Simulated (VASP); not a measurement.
# Ni(110): what the settings do to the work function, part 6 of 6

Wanted: the error that each setting leaves in the work function or ionisation potential of Ni(110).

VASP 6.6.1, plane waves and PAW; the level of theory is named at each step.

Still holding for the runs below: The magnetic state follows from one typed start and may not be the lowest.

So far, highest filled level below the vacuum (eV): step 2 (the base run, PBE) 4.51; step 12 (a lower cutoff, ENCUT 280, PBE) 4.51; step 13 (another smearing width, SIGMA 0.02, PBE) 4.50; step 14 (another smearing width, SIGMA 0.4, PBE) 4.51; step 16 (another level, functional LDA, disp none) 4.92.

### 20. Another level, functional r2SCAN, disp none

This step: r2SCAN, spin-polarised from a ferromagnetic start; plane waves and PAW (Ni) (VASP 6.6.1).

INCAR

```
SYSTEM = Ni
PREC = Normal
ENCUT = 350
EDIFF = 1E-06
NELM = 120
ISMEAR = 1
SIGMA = 0.1
LREAL = .FALSE.
ALGO = Normal
METAGGA = R2SCAN
LASPH = .TRUE.
NBANDS = 51
ISPIN = 2
MAGMOM = 1 1 1 1 1 1 1
LMAXMIX = 4
LORBIT = 11
LWAVE = .FALSE.
LCHARG = .FALSE.
KPAR = 4
IDIPOL = 3
LDIPOL = .TRUE.
DIPOL = 0.5 0.5 0.5
LVHAR = .TRUE.
LVACPOTAV = .TRUE.
```

POSCAR

```
Ni
1.0
    3.5200000000      0.0000000000      0.0000000000
    0.0000000000      2.4890158698      0.0000000000
    0.0000000000      0.0000000000     25.4670476093
Ni
7
Direct
    0.0000000000      0.0000000000      0.3533978551
    0.5000000000      0.5000000000      0.4022652367
    0.0000000000      0.0000000000      0.4511326184
    0.5000000000      0.5000000000      0.5000000000
    0.0000000000      0.0000000000      0.5488673816
    0.5000000000      0.5000000000      0.5977347633
    0.0000000000      0.0000000000      0.6466021449
```

KPOINTS

```
Automatic mesh
0
Gamma
7 10 1
0 0 0
```

The projector-augmented-wave data sets are Ni (PBE family, release 64).

Launch:

```console
$ mpirun -np 4 vasp_std
```

The program printed:

```text
[banner, memory and clock lines left out]
running    4 mpi-ranks, on    1 nodes
[...]
[... a notice as in an earlier step ...]

 LDA part: xc-table for (None), standard interpolation
 POSCAR, INCAR and KPOINTS ok, starting setup
[...]
entering main loop
       N       E                     dE             d eps       ncg     rms          rms(c)
DAV:   1     0.392672215863E+03    0.39267E+03   -0.24986E+04  4904   0.112E+03
DAV:   2    -0.632201777777E+02   -0.45589E+03   -0.43154E+03  4933   0.291E+02
DAV:   3    -0.967951931563E+02   -0.33575E+02   -0.31826E+02  5315   0.111E+02
DAV:   4    -0.973463887990E+02   -0.55120E+00   -0.54998E+00  5422   0.165E+01
[...]
DAV:  51    -0.807331259994E+02   -0.10387E-05   -0.12558E-06  3667   0.785E-03    0.231E-04
DAV:  52    -0.807331297191E+02   -0.37196E-05   -0.13654E-06  3675   0.841E-03    0.200E-04
DAV:  53    -0.807331296949E+02    0.24145E-07   -0.64340E-07  3444   0.542E-03
 [... a notice as in an earlier step ...]

   1 F= -.80733130E+02 E0= -.80733458E+02  d E =0.983688E-03  mag=     5.6082
```

Wall time 2.6 min (4 MPI ranks of Intel Xeon 6975P-C (Granite Rapids), shared host); peak memory 1.3 GiB.

Parts of OUTCAR (step 20):

```text
  Total       -5.3394408     -6.0939618     -3.8861119     -0.0000000      0.0000000      0.0000000
  in kB      -38.3404696    -43.7583948    -27.9046742     -0.0000000      0.0000000      0.0000000
  external PRESSURE =     -36.6678462 kB  Pullay stress =       0.0000000 kB

 POSITION                                       TOTAL-FORCE (eV/Angst)
 -----------------------------------------------------------------------------------
      0.00000      0.00000      9.00000        -0.000000     -0.000000      0.764944
      1.76000      1.24451     10.24451         0.000000     -0.000000     -0.373968
      0.00000      0.00000     11.48902         0.000000      0.000000     -0.014281
      1.76000      1.24451     12.73352         0.000000     -0.000000      0.000000
      0.00000      0.00000     13.97803         0.000000     -0.000000      0.014281
      1.76000      1.24451     15.22254         0.000000     -0.000000      0.373968
      0.00000      0.00000     16.46705         0.000000     -0.000000     -0.764944
 -----------------------------------------------------------------------------------
    total drift:                                0.000000      0.000000      0.000000

  FREE ENERGIE OF THE ION-ELECTRON SYSTEM (eV)
  ---------------------------------------------------
  free  energy   TOTEN  =       -80.7331296949 eV

  energy  without entropy=      -80.7341133830  energy(sigma->0) =      -80.73345759

 magnetization (x)
# of ion       s       p       d       tot
------------------------------------------
    1        0.002  -0.023   1.003   0.983
    2       -0.010  -0.044   0.802   0.748
    3       -0.009  -0.043   0.810   0.758
    4       -0.012  -0.042   0.790   0.736
    5       -0.009  -0.043   0.810   0.758
    6       -0.010  -0.044   0.802   0.748
    7        0.002  -0.023   1.003   0.983
--------------------------------------------------
tot         -0.045  -0.262   6.021   5.713

[... 2 parts as in an earlier step ...]

[... 1 further part left out ...]
[key lines of the parts left out:]
E-fermi :   0.3966
```

SCAN-type functionals tend to overstate the moments of itinerant magnets.

Spin moment in the PAW sphere by atom:

| atom | spin moment in the PAW sphere (μB) |
| --- | --- |
| Ni1 | 0.983 |
| Ni2 | 0.748 |
| Ni3 | 0.758 |
| Ni4 | 0.736 |
| Ni5 | 0.758 |
| Ni6 | 0.748 |
| Ni7 | 0.983 |

Against the base run its depth below the vacuum changes by -0.16 eV.

### 21. Side by side

Times are for 4 MPI ranks of Intel Xeon 6975P-C (Granite Rapids), shared host. Results by setting:

| no. | functional | highest filled level below the vacuum (eV) | time | memory (GiB) |
| --- | --- | --- | --- | --- |
| 1 | LDA | 4.920 | 40 s | 1.2 |
| 2 | PBEsol | 4.615 | 52 s | 1.2 |
| 3 | RPBE | 4.319 | 56 s | 1.3 |
| 4 | optB88-vdW | 4.833 | 1.7 min | 2.0 |
| 5 | r2SCAN | 4.345 | 2.6 min | 1.3 |

### 22. All runs together

This step: slab, study of settings, base PBE; plane waves and PAW (VASP 6.6.1).

Derived from the runs above.

This step gave:

```yaml
highest_filled_level_below_the_vacuum: 4.506 eV
```

Energies of other functionals are not comparable and are left out. All runs:

| change from the base run | level below the vacuum (eV) | shift (eV) | energy change (meV/atom) | core seconds |
| --- | --- | --- | --- | --- |
| base | 4.506 | 0 | 0 | 264 |
| mesh 2 x 3 | 4.544 | 0.038 | 100 | 104 |
| mesh 4 x 6 | 4.543 | 0.036 | -3.3 | 180 |
| mesh 10 x 15 | 4.527 | 0.021 | 1 | 424 |
| vacuum 5 A | - | - | -4.2 | 100 |
| vacuum 8 A | - | - | -0.1 | 104 |
| vacuum 24 A | 4.512 | 0.005 | 0 | 264 |
| cutoff 210 eV | 4.624 | 0.117 | 275.3 | 124 |
| cutoff 280 eV | 4.506 | 0 | 3.1 | 176 |
| smearing 0.02 eV | 4.503 | -0.004 | 0 | 224 |
| smearing 0.4 eV | 4.507 | 0.001 | -0.5 | 212 |
| LDA | 4.92 | 0.414 | - | 160 |
| PBEsol | 4.615 | 0.109 | - | 208 |
| RPBE | 4.319 | -0.187 | - | 224 |
| optB88-vdW | 4.833 | 0.326 | - | 416 |
| r2SCAN | 4.345 | -0.161 | - | 628 |

### 23. What came out

| Property | Result |
| --- | --- |
| highest filled level below the vacuum | 4.51 eV |

What this shows: The base run puts the highest filled level 4.51 eV below the vacuum at the upper face. Among the meshes tried the largest shift is 0.04 eV (mesh 2 x 3, at 0.39 times the cost). The vacuum widths shift it by about 0.01 eV or less. Among the lower cutoffs the largest shift is 0.12 eV (cutoff 210 eV, at 0.47 times the cost). The smearing widths shift it by about 0.01 eV or less. With vacuum 5 A and vacuum 8 A no flat vacuum forms, so no level is given there, and the line on vacuum widths holds for the others alone. The functionals span 0.60 eV, from RPBE to LDA. Where the program printed no vacuum level, the number is read from the planar average about a third of the way across the gap. The program warns that it found no field-free region at its default tolerance, also in runs whose level could not be checked against a flat part of the potential; that adds doubt to those levels. The thickness of the slab was not varied, and the small cell can't reconstruct. Costs come from a shared host, and the base run also writes a finer density of states, so small ratios mean little. All runs hold the atoms as cut and share one family of PAW data sets, so relaxation and each functional's own lattice are left out.

[Lines on the potential files, build, host, timing and source positions are cut from VASP's logs without a mark.]

[Logs are printed without paths, hosts, clocks, repeated set-up lines and the standing remarks that a program may print on its own settings, such as how far it seeks lower states.]

[Hosts, paths, dates, database ids (printed as entryN), source tags and the programs' standing remarks are cut or masked in the printed files.]

[Runs that stopped without an error message from VASP are left out.]

[In band tables of VASP the shares of atoms and orbitals are scaled to a sum of 1 inside the atoms' spheres.]
